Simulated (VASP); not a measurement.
These are PBE GGA, VASP's PBE PAW potentials (set 64) (plane waves; VASP 6.6.1) values and carry that method's errors.

VASP input:

KPOINTS:
```
Automatic
0
G
5 5 5
0 0 0
```

**POSCAR**
```
K2S
1
    0.0000000000     3.7284935726     3.7284935726
    3.7284935726    -0.0000000000     3.7284935726
    3.7284935726     3.7284935726     0.0000000000
K S
2 1
Direct
  0.2500000000   0.2500000000   0.2500000000
  0.7500000000   0.7500000000   0.7500000000
  1.0000000000   1.0000000000   0.0000000000
```

### INCAR
```
! general
SYSTEM = K2S
PREC   = Accurate
ENCUT  = 520
LREAL  = .False.   ! projection in real space or not
LASPH  = .True.   ! aspherical one-centre terms

! electronic loop
EDIFF  = 1E-6   ! SCF stop (eV)
NELM   = 100
ALGO   = Normal   ! blocked Davidson

! smearing
ISMEAR = 0
SIGMA  = 0.05

! functional
GGA    = PE   ! PBE

! output
LWAVE  = .False.
LCHARG = .True.
```

POTCAR, in this order: K_sv S (PBE.64 set). Program: vasp_std.

The resulting files:

OUTCAR:
```
 ion  position               nearest neighbor table
   1  0.250  0.250  0.250-   3 3.23   3 3.23   3 3.23   3 3.23   2 3.73   2 3.73   2 3.73   2 3.73
                             2 3.73   2 3.73
   2  0.750  0.750  0.750-   3 3.23   3 3.23   3 3.23   3 3.23   1 3.73   1 3.73   1 3.73   1 3.73
                             1 3.73   1 3.73
   3  0.000  0.000  0.000-   2 3.23   2 3.23   2 3.23   1 3.23   2 3.23   1 3.23   1 3.23   1 3.23
  LATTYP: Found a face centered cubic cell.
 ALAT       =     7.4569871452
 Subroutine PRICEL returns:
 Original cell was already a primitive cell.
 Subroutine GETGRP returns: Found 48 space group operations
The static configuration has the point symmetry O_h .
The dynamic configuration has the point symmetry O_h .
 Subroutine INISYM returns: Found 48 space group operations
 Subroutine IBZKPT returns following result:
 Found     10 irreducible k-points:

 Following reciprocal coordinates:
            Coordinates               Weight
  0.000000  0.000000  0.000000      1.000000
  0.200000  0.000000  0.000000      8.000000
  0.400000  0.000000  0.000000      8.000000
  0.200000  0.200000  0.000000      6.000000
  0.400000  0.200000  0.000000     24.000000
 -0.400000  0.200000  0.000000     24.000000
 -0.200000  0.200000  0.000000     12.000000
  0.400000  0.400000  0.000000      6.000000
 -0.400000  0.400000  0.000000     12.000000
 -0.400000  0.400000  0.200000     24.000000
   k-points           NKPTS =     10   k-points in BZ     NKDIM =     10   number of bands    NBANDS=     16
   number of dos      NEDOS =    301   number of ions     NIONS =      3
   total plane-waves  NPLWV =  64000
   dimension x,y,z NGX =    40 NGY =   40 NGZ =   40
   dimension x,y,z NGXF=    80 NGYF=   80 NGZF=   80
   ions per type =               2   1
   PREC   = accura    normal or accurate (medium, high low for compatibility)
   ISTART =      0    job   : 0-new  1-cont  2-samecut
   ICHARG =      2    charge: 1-file 2-atom 10-const
   ISPIN  =      1    spin polarized calculation?
   LNONCOLLINEAR =      F non collinear calculations
...
```

OSZICAR:
```
       N       E                     dE             d eps       ncg     rms          rms(c)
DAV:   1     0.148936520209E+03    0.14894E+03   -0.11033E+04   320   0.128E+03
DAV:   2     0.107249616754E+01   -0.14786E+03   -0.14474E+03   368   0.334E+02
DAV:   3    -0.105736678970E+02   -0.11646E+02   -0.11629E+02   584   0.737E+01
DAV:   4    -0.108598044765E+02   -0.28614E+00   -0.28605E+00   464   0.110E+01
DAV:   5    -0.108720524312E+02   -0.12248E-01   -0.12248E-01   520   0.134E+00    0.517E+00
DAV:   6    -0.948336930401E+01    0.13887E+01   -0.42427E+00   376   0.866E+00    0.454E+00
DAV:   7    -0.940318441488E+01    0.80185E-01   -0.11126E+00   408   0.385E+00    0.360E+00
DAV:   8    -0.942024758922E+01   -0.17063E-01   -0.23503E-01   336   0.209E+00    0.542E-01
DAV:   9    -0.941493466123E+01    0.53129E-02   -0.69394E-02   424   0.917E-01    0.518E-01
DAV:  10    -0.942035069648E+01   -0.54160E-02   -0.83420E-03   336   0.418E-01    0.893E-02
DAV:  11    -0.942051894363E+01   -0.16825E-03   -0.27633E-03   440   0.186E-01    0.351E-02
DAV:  12    -0.942079196355E+01   -0.27302E-03   -0.10555E-03   360   0.121E-01    0.504E-02
DAV:  13    -0.942078009148E+01    0.11872E-04   -0.99335E-05   456   0.345E-02    0.201E-02
DAV:  14    -0.942077812332E+01    0.19682E-05   -0.21088E-05   304   0.157E-02    0.659E-03
DAV:  15    -0.942077792532E+01    0.19800E-06   -0.80285E-07   344   0.548E-03
   1 F= -.94207779E+01 E0= -.94207779E+01  d E =-.367735E-13
```

File OUTCAR:
```
------------------------ aborting loop because EDIFF is reached ----------------------------------------
  FORCE on cell =-STRESS in cart. coord.  units (eV):
  Direction    XX          YY          ZZ          XY          YZ          ZX
  --------------------------------------------------------------------------------------
  Total        0.0490077      0.0490077      0.0490077      0.0000000      0.0000000      0.0000000
  in kB        0.7574345      0.7574345      0.7574345      0.0000000      0.0000000      0.0000000
  external PRESSURE =       0.7574345 kB  Pullay stress =       0.0000000 kB
  volume of cell :      103.66
      direct lattice vectors                 reciprocal lattice vectors
     0.000000000  3.728493573  3.728493573    -0.134102417  0.134102417  0.134102417
     3.728493573  0.000000000  3.728493573     0.134102417 -0.134102417  0.134102417
     3.728493573  3.728493573  0.000000000     0.134102417  0.134102417 -0.134102417
  FREE ENERGIE OF THE ION-ELECTRON SYSTEM (eV)
  ---------------------------------------------------
  free  energy   TOTEN  =        -9.4207779253 eV

  energy  without entropy=       -9.4207779253  energy(sigma->0) =       -9.42077793
```
(Selected blocks of OUTCAR.)

### OUTCAR
```
 val. band max:       -0.4243413548   @ k =  -0.4000   0.4000   0.0000

 cond. band min:       1.9101368204   @ k =   0.0000   0.0000   0.0000


 Fermi energy:        -0.1731056659

 k-point     1 :       0.0000    0.0000    0.0000
  band No.  band energies     occupation
      1     -29.6766      2.00000
      2     -29.6010      2.00000
      3     -13.2640      2.00000
      4     -13.2640      2.00000
      5     -13.2640      2.00000
      6     -13.0401      2.00000
      7     -13.0401      2.00000
      8     -13.0401      2.00000
      9     -10.0138      2.00000
     10      -0.5930      2.00000
     11      -0.5930      2.00000
     12      -0.5930      2.00000
     13       1.9101      0.00000
     14       5.0431      0.00000
     15       5.0431      0.00000
     16       6.9832      0.00000

 k-point     2 :       0.2000    0.0000    0.0000
  band No.  band energies     occupation
      1     -29.6691      2.00000
      2     -29.6080      2.00000
      3     -13.2559      2.00000
      4     -13.2452      2.00000
      5     -13.2452      2.00000
      6     -13.0928      2.00000
      7     -13.0640      2.00000
      8     -13.0640      2.00000
      9      -9.9478      2.00000
     10      -0.8188      2.00000
     11      -0.5522      2.00000
     12      -0.5522      2.00000
     13       2.6417      0.00000
     14       5.0995      0.00000
     15       5.0995      0.00000
     16       6.2624      0.00000

 k-point     3 :       0.4000    0.0000    0.0000
  band No.  band energies     occupation
      1     -29.6497      2.00000
      2     -29.6264      2.00000
      3     -13.2487      2.00000
      4     -13.1936      2.00000
      5     -13.1936      2.00000
      6     -13.1672      2.00000
      7     -13.1238      2.00000
      8     -13.1238      2.00000
      9      -9.8482      2.00000
     10      -1.0043      2.00000
     11      -0.4858      2.00000
     12      -0.4858      2.00000
     13       3.8248      0.00000
...
```

The compound is K2S in the antifluorite structure. It was relaxed first.
